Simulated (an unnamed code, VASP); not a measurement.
**Cross-check of AlIn between VASP and the unnamed code**

Aim: how closely do two programs agree when they are given the same cell, functional and k mesh? The cell is generated by rule, not measured, and may not be a known phase. The cell is taken from a series of runs on this material, whose earlier steps may have relaxed, scaled, displaced or heated it; both programs get it as it stands.

Method: plane waves, with VASP 6.6.1 beside it; PBE, in the unnamed code.

The structure was built from a prototype and need not be the compound's stable phase.

**1. Starting point**

Symmetry: Fm-3m, No. 225, cubic system. Conventional cell: a = 5.799 Å, b = 5.799 Å, c = 5.799 Å, α = 90.00°, β = 90.00°, γ = 90.00°. Nearest to Al lie 6 In at 2.90 Å. Nearest to In lie 6 Al at 2.90 Å. Farther neighbours are not listed.

Coordinates:

```xyz
2
Lattice="0.0000 2.8994 2.8994 2.8994 0.0000 2.8994 2.8994 2.8994 0.0000" Properties=species:S:1:pos:R:3 pbc="T T T"
Al    2.8994    2.8994    2.8994
In    2.8994    2.8994    0.0000
```

**2. VASP: zone-centre phonons, PBE**

Second derivatives magnify differences that forces hide, and they need a tight electronic threshold.

Lines of VASP's logs that name or quote its potential files are left out.

INCAR

```
SYSTEM = AlIn
PREC = Accurate
ENCUT = 500
EDIFF = 1E-08
NELM = 120
ISMEAR = 1
SIGMA = 0.15
LREAL = .FALSE.
ALGO = Normal
GGA = PE
NBANDS = 14
LORBIT = 11
LWAVE = .FALSE.
LCHARG = .FALSE.
ISIF = 2
IBRION = 8
LASPH = .TRUE.
GGA_COMPAT = .FALSE.
KPAR = 2
```

POSCAR

```
AlIn
1.0
    0.0000000000      2.8993860790      2.8993860790
    2.8993860790      0.0000000000      2.8993860790
    2.8993860790      2.8993860790      0.0000000000
Al In
1 1
Direct
    0.5000000000      0.5000000000      0.5000000000
    0.0000000000      0.0000000000      1.0000000000
```

KPOINTS

```
Automatic mesh
0
Gamma
12 12 12
0 0 0
```

Potentials, in the order of the species: Al and In_d (PBE family, release 64).

Launch:

```
mpirun -np 2 vasp_std
```

Numbers of over 12 decimals in the logs are rounded to 6 here.

What it wrote:

```text
[banner, memory and clock lines left out]
running    2 mpi-ranks, on    1 nodes
 distrk:  each k-point on    1 cores,    2 groups
 distr:  one band on    1 cores,    1 groups

 POSCAR found type information on POSCAR AlIn
 POSCAR found :  2 types and       2 ions
 LDA part: xc-table for (Slater+PW92), standard interpolation
 POSCAR, INCAR and KPOINTS ok, starting setup
 FFT: planning ... GRIDC
 FFT: planning ... GRID_SOFT
 FFT: planning ... GRID
 WAVECAR not read
 entering main loop
       N       E                     dE             d eps       ncg     rms          rms(c)
DAV:   1     0.867377277924E+02    0.86738E+02   -0.69848E+03  2022   0.118E+03
DAV:   2    -0.123381468877E+01   -0.87972E+02   -0.84551E+02  2094   0.279E+02
DAV:   3    -0.565948549284E+01   -0.44257E+01   -0.43999E+01  2646   0.631E+01
DAV:   4    -0.577433392418E+01   -0.11485E+00   -0.11483E+00  2620   0.104E+01
DAV:   5    -0.577918014383E+01   -0.48462E-02   -0.48461E-02  2970   0.173E+00    0.311E+00
DAV:   6    -0.573588553199E+01    0.43295E-01   -0.85434E-02  2574   0.536E+00    0.154E+00
DAV:   7    -0.572898257961E+01    0.69030E-02   -0.22863E-02  2736   0.240E+00    0.329E-01
DAV:   8    -0.572843956222E+01    0.54302E-03   -0.17027E-03  2574   0.572E-01    0.110E-01
DAV:   9    -0.572845747021E+01   -0.17908E-04   -0.11007E-04  2594   0.979E-02    0.444E-02
DAV:  10    -0.572846108387E+01   -0.36137E-05   -0.78037E-06  2510   0.243E-02    0.575E-03
DAV:  11    -0.572846106976E+01    0.14106E-07   -0.53418E-07  2852   0.716E-03    0.510E-03
DAV:  12    -0.572846087488E+01    0.19489E-06   -0.43172E-08  2436   0.239E-03    0.134E-03
DAV:  13    -0.572846092753E+01   -0.52650E-07   -0.28482E-09  1530   0.441E-04    0.429E-04
DAV:  14    -0.572846092537E+01    0.21519E-08   -0.67987E-10  1356   0.237E-04
   1 F= -.57284609E+01 E0= -.57289408E+01  d E =0.143965E-02
 Linear response reoptimize wavefunctions to high precision
DAV:   1    -0.572846092418E+01    0.11933E-08   -0.15200E-10  1506   0.171E-04
DAV:   2    -0.572846092418E+01   -0.22737E-11   -0.66587E-11  1248   0.909E-05
 Linear response DOF=           2
 Linear response progress:
  Degree of freedom:   1/  2
       N       E                     dE             d eps       ncg     rms          rms(c)
RMM:   1    -0.700846191374E-02   -0.70085E-02    0.56094E-04  8887   0.540E-01
RMM:   2    -0.595351160945E-02    0.10550E-02   -0.70133E-04  8325   0.140E-01    0.406E-02
RMM:   3    -0.597578227996E-02   -0.22271E-04   -0.10400E-04  8448   0.707E-02    0.211E-02
RMM:   4    -0.600826232637E-02   -0.32480E-04   -0.25374E-05  8412   0.369E-02    0.789E-03
RMM:   5    -0.601404547131E-02   -0.57831E-05   -0.37475E-06  8416   0.140E-02    0.285E-03
RMM:   6    -0.601450692850E-02   -0.46146E-06   -0.56106E-07  8758   0.489E-03    0.149E-03
RMM:   7    -0.601448420889E-02    0.22720E-07   -0.90045E-08  8965   0.180E-03    0.283E-04
RMM:   8    -0.601534369867E-02   -0.85949E-06    0.36488E-09  8713   0.692E-04    0.104E-04
RMM:   9    -0.601526218563E-02    0.81513E-07    0.28185E-08  9283   0.237E-04    0.115E-04
RMM:  10    -0.601526407001E-02   -0.18844E-08    0.17989E-09  9191   0.765E-05    0.873E-05
 first order change of Fermi-energy   0.18567E-04
 force on displaced ion       1 direction 1 :  -3.221   0.000   0.000
 Linear response progress:
  Degree of freedom:   2/  2
       N       E                     dE             d eps       ncg     rms          rms(c)
RMM:   1    -0.232639638603E+00   -0.23264E+00   -0.13299E-01  6053   0.459E+00
RMM:   2    -0.235017376848E+00   -0.23777E-02   -0.82226E-03  7761   0.835E-01    0.429E-02
RMM:   3    -0.235084782307E+00   -0.67405E-04   -0.91968E-04  8202   0.241E-01    0.252E-02
RMM:   4    -0.235020666475E+00    0.64116E-04   -0.65942E-05  8590   0.742E-02    0.150E-02
RMM:   5    -0.235014642024E+00    0.60245E-05   -0.12001E-05  8634   0.278E-02    0.270E-03
RMM:   6    -0.235016177855E+00   -0.15358E-05   -0.18646E-06  8923   0.103E-02    0.154E-03
RMM:   7    -0.235016681344E+00   -0.50349E-06   -0.60146E-07  8644   0.386E-03    0.397E-04
RMM:   8    -0.235014935001E+00    0.17463E-05    0.14078E-08  9170   0.166E-03    0.261E-04
RMM:   9    -0.235013715536E+00    0.12195E-05    0.88239E-07  9303   0.695E-04    0.125E-04
RMM:  10    -0.235012934417E+00    0.78112E-06    0.72365E-07  9182   0.332E-04    0.421E-05
RMM:  11    -0.235013298910E+00   -0.36449E-06    0.44059E-07  9227   0.163E-04    0.311E-05
RMM:  12    -0.235013303070E+00   -0.41601E-08    0.27148E-07  9451   0.827E-05    0.217E-05
RMM:  13    -0.235013237883E+00    0.65187E-07    0.13024E-07  9119   0.477E-05    0.502E-06
RMM:  14    -0.235013239536E+00   -0.16536E-08    0.99678E-08  8541   0.269E-05    0.231E-06
 first order change of Fermi-energy  -0.16681E-04
 force on displaced ion       2 direction 1 :  -3.235   0.000   0.000
 Linear response finished
```

From OUTCAR (step 2):

```text
ion  position               nearest neighbor table
   1  0.500  0.500  0.500-   2 2.90   2 2.90   2 2.90   2 2.90   2 2.90   2 2.90
   2  0.000  0.000  0.000-   1 2.90   1 2.90   1 2.90   1 2.90   1 2.90   1 2.90

  LATTYP: Found a face centered cubic cell.
 ALAT       =     5.7987721580

 Subroutine GETGRP returns: Found 48 space group operations
 (whereof 48 operations were pure point group operations)

The static configuration has the point symmetry O_h .

 Found     72 irreducible k-points:

   k-points           NKPTS =     72   k-points in BZ     NKDIM =     72   number of bands    NBANDS=     14

   dimension x,y,z NGX =    30 NGY =   30 NGZ =   30
   dimension x,y,z NGXF=    60 NGYF=   60 NGZF=   60

   ENCUT  =  500.0 eV  36.75 Ry    6.06 a.u.   7.48  7.48  7.48*2*pi/ulx,y,z

   NELECT =      16.0000    total number of electrons

 k-points in reciprocal lattice and weights: Automatic mesh
   0.00000000  0.00000000  0.00000000       0.001
   0.08333333  0.00000000  0.00000000       0.005
   0.16666667  0.00000000  0.00000000       0.005
   0.25000000  0.00000000  0.00000000       0.005
   0.33333333  0.00000000  0.00000000       0.005
   0.41666667  0.00000000  0.00000000       0.005
   0.50000000  0.00000000  0.00000000       0.002
   0.08333333  0.08333333  0.00000000       0.003
   0.16666667  0.08333333  0.00000000       0.014
[...]
-0.33333333  0.50000000  0.16666667       0.007
  -0.25000000  0.50000000  0.25000000       0.003

 average (electrostatic) potential at core
       1 -74.6718       2 -95.0578

  Total       -0.0110637     -0.0110637     -0.0110637     -0.0000000     -0.0000000     -0.0000000
  in kB       -0.3636313     -0.3636313     -0.3636313     -0.0000000     -0.0000000     -0.0000000
  external PRESSURE =      -0.3636313 kB  Pullay stress =       0.0000000 kB

  energy-cutoff  :      500.00
  volume of cell :       48.75
      direct lattice vectors                 reciprocal lattice vectors
     0.000000000  2.899386079  2.899386079    -0.172450300  0.172450300  0.172450300
     2.899386079  0.000000000  2.899386079     0.172450300 -0.172450300  0.172450300
     2.899386079  2.899386079  0.000000000     0.172450300  0.172450300 -0.172450300

 POSITION                                       TOTAL-FORCE (eV/Angst)
 -----------------------------------------------------------------------------------
      2.89939      2.89939      2.89939        -0.000000      0.000000      0.000000
      0.00000      0.00000      0.00000         0.000000     -0.000000     -0.000000
 -----------------------------------------------------------------------------------
    total drift:                               -0.000000      0.000000      0.000000

 Eigenvectors and eigenvalues of the dynamical matrix
 ----------------------------------------------------

   1 f  =    6.004985 THz    37.730436 2PiTHz  200.304752 cm-1    24.834613 meV
             X         Y         Z           dx          dy          dz
      2.899386  2.899386  2.899386     0.899457   -0.000000    0.000000
      0.000000  0.000000  0.000000    -0.437008    0.000000    0.000000

   2 f  =    6.004985 THz    37.730436 2PiTHz  200.304752 cm-1    24.834613 meV
             X         Y         Z           dx          dy          dz
      2.899386  2.899386  2.899386     0.000000    0.899457    0.000000
      0.000000  0.000000  0.000000     0.000000   -0.437008    0.000000

   3 f  =    6.004985 THz    37.730436 2PiTHz  200.304752 cm-1    24.834613 meV
             X         Y         Z           dx          dy          dz
      2.899386  2.899386  2.899386    -0.000000    0.000000   -0.899457
      0.000000  0.000000  0.000000    -0.000000    0.000000    0.437008

   4 f/i=    0.005371 THz     0.033748 2PiTHz    0.179163 cm-1     0.022213 meV
             X         Y         Z           dx          dy          dz
      2.899386  2.899386  2.899386    -0.429792   -0.078623    0.008568
      0.000000  0.000000  0.000000    -0.884605   -0.161823    0.017635

   5 f/i=    0.005371 THz     0.033748 2PiTHz    0.179163 cm-1     0.022213 meV
             X         Y         Z           dx          dy          dz
      2.899386  2.899386  2.899386     0.025860   -0.094961    0.425782
      0.000000  0.000000  0.000000     0.053225   -0.195450    0.876350

   6 f/i=    0.005371 THz     0.033748 2PiTHz    0.179163 cm-1     0.022213 meV
             X         Y         Z           dx          dy          dz
      2.899386  2.899386  2.899386    -0.074741    0.419258    0.098045
      0.000000  0.000000  0.000000    -0.153833    0.862923    0.201798

 ELASTIC MODULI CONTR FROM IONIC RELAXATION (kBar)
 Direction    XX          YY          ZZ          XY          YZ          ZX
 --------------------------------------------------------------------------------
 XX           0.0000      0.0000      0.0000      0.0000      0.0000      0.0000
 YY           0.0000      0.0000      0.0000      0.0000      0.0000      0.0000
 ZZ           0.0000      0.0000      0.0000      0.0000      0.0000      0.0000
 XY           0.0000      0.0000      0.0000      0.0000      0.0000      0.0000
 YZ           0.0000      0.0000      0.0000      0.0000      0.0000      0.0000
 ZX           0.0000      0.0000      0.0000      0.0000      0.0000      0.0000
 --------------------------------------------------------------------------------
```

(Part 1 of 2 ends here.)

[Lines on the potential files, build, host, timing and source positions are cut from VASP's logs without a mark.]

[Logs are printed without paths, hosts, clocks, repeated set-up lines and the standing remarks that a program may print on its own settings, such as how far it seeks lower states.]

[Hosts, paths, dates, database ids (printed as entryN), source tags and the programs' standing remarks are cut or masked in the printed files.]

[VASP runs that did not converge can be left out without a line of their own.]
